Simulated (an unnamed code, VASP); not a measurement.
## Cross-check of AlGa3O6 between VASP and the unnamed code

Aim: how closely do two programs agree when they are given the same cell, functional and k mesh? The cell is generated by rule, not measured, and may not be a known phase. The cell is taken from a series of runs on this material, whose earlier steps may have relaxed, scaled, displaced or heated it; both programs get it as it stands.

Calculated with the unnamed code; plane waves, with VASP 6.6.1 beside it; LDA.

The structure was built from a prototype and need not be the compound's stable phase.

**1. The structure**

Symmetry: Cm, No. 8, monoclinic system. Conventional cell: a = 12.092 Å, b = 3.007 Å, c = 5.740 Å, α = 90.00°, β = 103.83°, γ = 90.00°. Nearest to O lie 1 Al at 1.82 Å and 2 Ga at 1.92 Å. Nearest to O lie 3 Ga at 1.82 to 1.92 Å. O has 1 Al at 1.84 Å and 3 Ga at 1.99 to 2.05 Å nearest. Nearest to O lie 4 Ga at 1.84 to 2.05 Å. Nearest to O lie 3 Ga at 1.81 to 1.92 Å. Nearest to O lie 2 Al at 1.81 Å and 1 Ga at 1.92 Å. Farther neighbours and most contacts between anions are not listed.

**2. The unnamed code: relaxation of cell and atoms, LDA**

The unnamed code runs on its PAW soft_1 files.

The relaxed volume is the usual yardstick between codes: in a stiff, nearly cubic crystal its relative difference is about their pressure difference at one cell divided by the bulk modulus.

input.yaml reads:

```yaml
crystal:
  lattice:
    - [6.04593, -1.50336, 0.0]
    - [6.04593, 1.50336, 0.0]
    - [-1.37213, 0.0, 5.57371]
  atoms:
    - { symbol: O, position: [0.1645, 0.1645, 0.1098] }
    - { symbol: O, position: [0.8355, 0.8355, 0.8902] }
    - { symbol: O, position: [0.1733, 0.1733, 0.5632] }
    - { symbol: O, position: [0.8267, 0.8267, 0.4368] }
    - { symbol: O, position: [0.4959, 0.4959, 0.2566] }
    - { symbol: O, position: [0.5041, 0.5041, 0.7434] }
    - { symbol: Al, position: [0.0905, 0.0905, 0.7946] }
    - { symbol: Ga, position: [0.9095, 0.9095, 0.2054] }
    - { symbol: Ga, position: [0.65866, 0.65866, 0.31402] }
    - { symbol: Ga, position: [0.34134, 0.34134, 0.68598] }
kpoints:
  mp_grid: { grid: [8, 8, 4] }
hamiltonian:
  xc: lda
  pseudopotentials: { kind: paw, paw: { folder: soft_1 }, xc_functional: pbe }
scf:
  occupations: { method: gaussian, width: 0.02 }
output:
  forces: true
  stress: true
  eigenvalues: true
relax:
  adjacent_minimum: "off"
  f_tol: 0.004
  max_steps: 80
  cell: { stress_tol: 0.04 }
```

Command:

```console
$ dft run input.yaml --threads 8 --pin off --max-ram 20480MiB --backend cpu --events-out ev --progress --plain --runs-dir out
```

Numbers of over 12 decimals in the logs are rounded to 6 here.

Output:

```text
basis.fft_grid_basis auto: the FFT boxes are laid along the combinations [[1, -1, 0], [0, 1, 0], [0, 0, 1]] of the cell's own vectors, 3.007, 6.230 and 5.740 Å long. The dense box has 24×45×40 points. Along the cell's own vectors, as sized, it would have 45×45×40, 1.88 times as many. Of the 2 symmetry operations that the crystal satisfies within crystal.symmetry.tolerance (time reversal apart; of a slab, those that k [...]
Engine: dft, aarch64-unknown-linux-gnu
Pseudopotentials: kind: paw
Pseudopotential: O, paw, valence charge 6, recommended cutoff 420 eV (normal), soft_1/O.paw
Pseudopotential: Al, paw, valence charge 3, recommended cutoff 420 eV (normal), soft_1/Al.paw
Pseudopotential: Ga, paw, valence charge 13, recommended cutoff 420 eV (normal), soft_1/Ga.paw
Functional definition: SPW92
  exchange = slater_x
  correlation = pw_c
Crystal: 10 atoms, lattice volume = 101.321 Å³
Basis set: ecut = 420 eV, 1979 PW (Γ), FFT grids on a1−a2, a2, a3
Bands: 49, of which v1, the nominal top of the filled ones, is band 39 counted from 1 (38 counted from 0)
Symmetry: 2 space group operations
Space group: Cm (ITA 8), of the structure as read, at distance tolerance 4.7e-5 Å
k-points: 78 of 256 (time reversal used)
Non-local potential: O, projectors of the file, l = 0: 2, l = 1: 2, l = 2: 1
Non-local potential: Al, projectors of the file, l = 0: 2, l = 1: 2, l = 2: 1
Non-local potential: Ga, projectors of the file, l = 0: 2, l = 1: 2, l = 2: 3, l = 3: 1
PAW form: soft (Blöchl's): semilocal exchange-correlation on the pseudo side does not see the compensation charge
PAW frozen core: O, regenerated for the run's functional, and the local potential with it (the file was generated under x = pbe(κ = 0.804, μ = 0.219515), c = pbe(β = 0.066725))
PAW frozen core: Al, regenerated for the run's functional, and the local potential with it (the file was generated under x = pbe(κ = 0.804, μ = 0.219515), c = pbe(β = 0.066725))
PAW frozen core: Ga, regenerated for the run's functional, and the local potential with it (the file was generated under x = pbe(κ = 0.804, μ = 0.219515), c = pbe(β = 0.066725))
PAW one-centre angular grid: O, 110 points (default); XC on 64 Gauss nodes
PAW one-centre angular grid: Al, 110 points (default); XC on 64 Gauss nodes
PAW one-centre angular grid: Ga, 590 points (default); XC on 64 Gauss nodes
Initial density: superposition of atomic densities (chi_scale 0.1, normalization cell, long waves kept (reshape's long-wave potential 0.26 eV rms))
Initial wavefunctions: pseudopotential atomic-orbital guess
Functional: x = slater, c = lda
SCF iter   1: F=—  HF=-14975.720329 eV  |F-HF|=—  |Δ(HF+E_count)|=         —  Δρ=1.20e-1  dr2=8.47e0  ethr=3.10e-3  ⟨swp⟩=6.1  Hψ=14099  notcnv=0  defer=10
preconditioner: auto → Resta (q_TF=auto, 2.612 Å⁻¹)  ε∞=4.0  [insulator: Δε(μ)=3.374 eV  Ē_g=18.962 eV  σ=0.020 eV  W_gap=1.00  n_scr=28 (ndim 8)  ℏωp=32.6 eV  f_vac=0.000  D(μ)=0.00/eV (n_scr^D=0)  ε∞_Penn≈4.0]
SCF iter   2: F=—  HF=-14973.334227 eV  |F-HF|=—  |Δ(HF+E_count)|=    2.39e0  Δρ=5.17e-2  dr2=1.62e0  ethr=3.10e-3  ⟨swp⟩=2.4  Hψ=7923  notcnv=0  defer=275
SCF iter   3: F=—  HF=-14972.609189 eV  |F-HF|=—  |Δ(HF+E_count)|=   7.25e-1  Δρ=1.66e-2  dr2=2.41e-1  ethr=2.08e-3  ⟨swp⟩=3.1  Hψ=6634  notcnv=0  defer=275
SCF iter   4: F=—  HF=-14972.519533 eV  |F-HF|=—  |Δ(HF+E_count)|=   8.97e-2  Δρ=5.03e-3  dr2=1.72e-2  ethr=3.09e-4  ⟨swp⟩=3.0  Hψ=7065  notcnv=0  defer=273
SCF iter   5: F=—  HF=-14972.525763 eV  |F-HF|=—  |Δ(HF+E_count)|=   6.23e-3  Δρ=2.63e-3  dr2=4.69e-3  ethr=2.21e-5  ⟨swp⟩=2.1  Hψ=7076  notcnv=0  defer=275
SCF iter   6: F=—  HF=-14972.525282 eV  |F-HF|=—  |Δ(HF+E_count)|=   4.80e-4  Δρ=4.20e-4  dr2=1.55e-4  ethr=6.01e-6  ⟨swp⟩=2.2  Hψ=6943  notcnv=0  defer=270
SCF iter   7: F=—  HF=-14972.525370 eV  |F-HF|=—  |Δ(HF+E_count)|=   8.81e-5  Δρ=3.31e-4  dr2=8.40e-5  ethr=1.99e-7  ⟨swp⟩=2.0  Hψ=6587  notcnv=0  defer=270
SCF iter   8: F=—  HF=-14972.525349 eV  |F-HF|=—  |Δ(HF+E_count)|=   2.09e-5  Δρ=6.97e-5  dr2=4.02e-6  ethr=1.08e-7  ⟨swp⟩=2.0  Hψ=6361  notcnv=0  defer=270
SCF iter   9: F=—  HF=-14972.525349 eV  |F-HF|=—  |Δ(HF+E_count)|=   4.94e-7  Δρ=1.38e-5  dr2=2.04e-7  ethr=5.16e-9  ⟨swp⟩=2.0  Hψ=6193  notcnv=0  defer=270
SCF iter  10: F=-14972.525349 eV  HF=-14972.525349 eV  |F-HF|=7.36e-8  |Δ(HF+E_count)|=   1.52e-8  Δρ=8.06e-6  dr2=4.74e-8  ethr=1.28e-10  ⟨swp⟩=12.0  Hψ=18225  notcnv=0
SCF 1 converged in 10 iterations: F = -14972.525349 eV  dr2 = 4.74e-8
[...]
basis re-selected at this cell: Δ(F+E_penalty+E_count) = +4.723e-3 eV, ΔP = -0.082 GPa vs the last step (what re-selecting the basis moved, of the pressure what is left beyond the Pulay correction that the steps carried, after the strain that the cell walked since its last selection, with what the two solves' SCF thresholds leave and, on support functions, any second-order correction that the steps lacked; it is no m [...]
Crystal: 10 atoms, lattice volume = 100.025 Å³
iter 1 solved again at ethr=8.30e-9 eV; its pass at ethr=3.10e-3 eV (dr2=6.47e-6 eV) is discarded
SCF iter   1: F=—  HF=-14972.652136 eV  |F-HF|=—  |Δ(HF+E_count)|=         —  Δρ=1.00e-4  dr2=6.48e-6  ethr=8.30e-9  ⟨swp⟩=2.0  Hψ=13509  notcnv=0
preconditioner: auto → Resta (q_TF=auto, 2.618 Å⁻¹)  ε∞=4.4  [insulator: Δε(μ)=3.018 eV  Ē_g=17.687 eV  σ=0.020 eV  W_gap=1.00  n_scr=28 (ndim 8)  ℏωp=32.8 eV  f_vac=0.002  D(μ)=0.00/eV (n_scr^D=0)  ε∞_Penn≈4.4]
SCF iter   2: F=—  HF=-14972.652134 eV  |F-HF|=—  |Δ(HF+E_count)|=   1.88e-6  Δρ=3.60e-5  dr2=7.60e-7  ethr=8.30e-9  ⟨swp⟩=3.0  Hψ=6840  notcnv=0
SCF iter   3: F=—  HF=-14972.652133 eV  |F-HF|=—  |Δ(HF+E_count)|=   2.05e-7  Δρ=1.54e-5  dr2=1.85e-7  ethr=9.75e-10  ⟨swp⟩=1.0  Hψ=3822  notcnv=0
SCF iter   4: F=-14972.652133 eV  HF=-14972.652133 eV  |F-HF|=7.46e-9  |Δ(HF+E_count)|=   4.11e-8  Δρ=4.30e-6  dr2=1.26e-8  ethr=3.15e-11  ⟨swp⟩=2.2  Hψ=15291  notcnv=0
SCF 10 converged in 4 iterations: F = -14972.652133 eV  dr2 = 1.26e-8
relax step  10: F+E_penalty+E_count = -14972.65213338 eV  Δ(F+E_penalty+E_count) = -1.869e-4 eV  max|allowed force component| = 1.034e-3 eV/Å  Δτ_max = 0.0006 Å  P = +0.007 GPa  Ω = 100.025 Å³  energy of the carried Pulay correction = +1.754e-4 eV  (4 SCF iters, dr2 threshold 2.46e-8 eV, accepted)
iter 1 solved again at ethr=4.14e-8 eV; its pass at ethr=3.10e-3 eV (dr2=3.23e-5 eV) is discarded
SCF iter   1: F=—  HF=-14972.651972 eV  |F-HF|=—  |Δ(HF+E_count)|=         —  Δρ=5.65e-6  dr2=1.39e-8  ethr=4.14e-8  ⟨swp⟩=3.3  Hψ=26394  notcnv=0
preconditioner: auto → Resta (q_TF=auto, 2.618 Å⁻¹)  ε∞=4.4  [insulator: Δε(μ)=3.017 eV  Ē_g=17.686 eV  σ=0.020 eV  W_gap=1.00  n_scr=28 (ndim 8)  ℏωp=32.8 eV  f_vac=0.002  D(μ)=0.00/eV (n_scr^D=0)  ε∞_Penn≈4.4]
SCF iter   2: F=—  HF=-14972.651971 eV  |F-HF|=—  |Δ(HF+E_count)|=   1.44e-6  Δρ=2.87e-6  dr2=3.90e-9  ethr=1.78e-11  ⟨swp⟩=2.0  Hψ=6754  notcnv=0
SCF iter   3: F=—  HF=-14972.651971 eV  |F-HF|=—  |Δ(HF+E_count)|=  6.02e-10  Δρ=1.41e-6  dr2=1.33e-9  ethr=5.00e-12  ⟨swp⟩=2.0  Hψ=6191  notcnv=0
SCF iter   4: F=-14972.651971 eV  HF=-14972.651971 eV  |F-HF|=5.46e-12  |Δ(HF+E_count)|=  2.42e-10  Δρ=2.28e-7  dr2=3.66e-11  ethr=1.00e-12  ⟨swp⟩=3.5  Hψ=16479  notcnv=0
SCF 11 converged in 4 iterations: F = -14972.651971 eV  dr2 = 3.66e-11
relax step  11: F+E_penalty+E_count = -14972.65197062 eV  Δ(F+E_penalty+E_count) = +1.628e-4 eV  max|allowed force component| = 1.026e-3 eV/Å  Δτ_max = 0.0000 Å  P = +0.005 GPa  Ω = 100.025 Å³  stress off target by 6.61e-3 GPa  SCF on the basis re-selected at this cell (its energy is not comparable with the rows above)  (4 SCF iters)
basis re-selected at this cell: Δ(F+E_penalty+E_count) = +1.628e-4 eV, ΔP = -0.001 GPa vs the last step (what re-selecting the basis moved, of the pressure what is left beyond the Pulay correction that the steps carried, after the strain that the cell walked since its last selection, with what the two solves' SCF thresholds leave and, on support functions, any second-order correction that the steps lacked; it is no measure of the basis error at this ecutwfc). The dense FFT grid was sized anew with the basis: this SCF ran on 20×45×40 points, the steps before it on 24×45×40, so part of this shift can come from that change (see relax.cell in the input reference). [rest of the remark cut]
SCF converged after 4 iterations
Free energy (F): -14972.651971 eV
Harris-Foulkes:  -14972.651971 eV  (|F-HF|=5.46e-12)
Internal energy: -14972.651971 eV  (E = F + TS)
E sigma→0 (E₀):  -14972.651971 eV
Fermi energy:    9.202837 eV
--- Per-component energies (eV) ---
  E_band       = -87.903101
  E_kinetic    = 1378.748043
  E_local      = -6357.243965  (includes V_loc(G=0)·N_el)
  E_nonlocal   = 83.478667
  E_hartree    = 3551.954650
  E_xc         = -647.614397
  E_vxc        = -741.059589  (∫ρ·V_xc dr)
  E_paw        = -7135.137809  (= ΣΔE_a)
  E_vpaw       = -1555.739588  (= ΣTr[D̂ρ^β])
  E_aug_tail   = 0.004102  (compensation charges beyond the density's cutoff)
  E_ewald      = -5852.663951
  E_core_change = 5.822689  (= ΣΔE_core)
  E_smearing   = -0.000000  (= −TS)
  E_closure    = 0.000000  (closes the sum)
  Σ components = -14972.651971   (vs F -14972.651971, Δ=0.00e0)
--- Forces (eV/Å), atoms counted from 1 ---
  atom   1  O      0.00019900     0.00000000     0.00023288
  atom   2  O     -0.00040385     0.00000000    -0.00013866
  atom   3  O     -0.00021122     0.00000000     0.00028152
  atom   4  O     -0.00033380     0.00000000     0.00055794
  atom   5  O      0.00102576     0.00000000     0.00043629
  atom   6  O     -0.00073836     0.00000000    -0.00000704
  atom   7  Al     0.00066998    -0.00000000     0.00010855
  atom   8  Ga    -0.00074377     0.00000000    -0.00045335
  atom   9  Ga     0.00019669     0.00000000    -0.00083880
  atom  10  Ga     0.00033994     0.00000000    -0.00017647
  max |Σ_I F_I| component: 2.87e-6 eV/Å
--- Stress (GPa, compression-positive) ---
        0.005779       0.000000       0.000730
        0.000000       0.004447       0.000000
        0.000729       0.000000       0.005977
  P = ⅓ Tr σ = 0.0054 GPa (0.054 kbar)
--- Band table (eV; the first three rows and the last of 78) ---
  k-point 0: bands = [... 35 lower, 7.0903, 7.2243, 7.3709, 7.5930, 10.7115, 13.9961, 14.4334, 15.2092, ... 6 higher]
  k-point 1: bands = [... 35 lower, 7.0013, 7.1378, 7.2234, 7.3800, 11.5532, 14.2796, 14.4011, 15.0303, ... 6 higher]
  k-point 2: bands = [... 35 lower, 7.0136, 7.0376, 7.1887, 7.3640, 12.8038, 13.3210, 14.8910, 15.2615, ... 6 higher]
  k-point 77: bands = [... 35 lower, 6.9342, 7.1101, 7.1239, 7.6894, 13.1672, 13.6609, 14.3301, 14.7467, ... 6 higher]
--- Relaxed structure (9 steps of the walk, 7 accepted, 2 SCFs on fresh bases) ---
  F+E_penalty+E_count = -14972.65197062 eV   max|allowed force component| = 1.026e-3 eV/Å   (the final SCF, on the basis selected at the relaxed cell)
  cell:  # Å, volume = 100.0255 Å³
    - [6.026760, -1.495835, 0.012590]
    - [6.026760, 1.495835, 0.012590]
    - [-1.356172, 6.403821882437854e-18, 5.544870]
  atoms:
    - { symbol: O, position: [0.161569, 0.161569, 0.100994] }
    - { symbol: O, position: [0.834923, 0.834923, 0.890023] }
    - { symbol: O, position: [0.171181, 0.171181, 0.567869] }
    - { symbol: O, position: [0.826513, 0.826513, 0.437564] }
    - { symbol: O, position: [0.496206, 0.496206, 0.258768] }
    - { symbol: O, position: [0.509173, 0.509173, 0.748199] }
    - { symbol: Al, position: [0.090053, 0.090053, 0.793740] }
    - { symbol: Ga, position: [0.909474, 0.909474, 0.204264] }
    - { symbol: Ga, position: [0.658330, 0.658330, 0.313488] }
    - { symbol: Ga, position: [0.342576, 0.342576, 0.685091] }
```

The job ended after 65 s (8 threads of Arm Neoverse V1, shared host; peak memory 0.73 GiB).

(Part 1 of 2 ends here.)

[Lines on the potential files, build, host, timing and source positions are cut from VASP's logs without a mark.]

[Logs are printed without paths, hosts, clocks, repeated set-up lines and the standing remarks that a program may print on its own settings, such as how far it seeks lower states.]

[Hosts, paths, dates, database ids (printed as entryN), source tags and the programs' standing remarks are cut or masked in the printed files.]

[VASP runs that did not converge can be left out without a line of their own.]
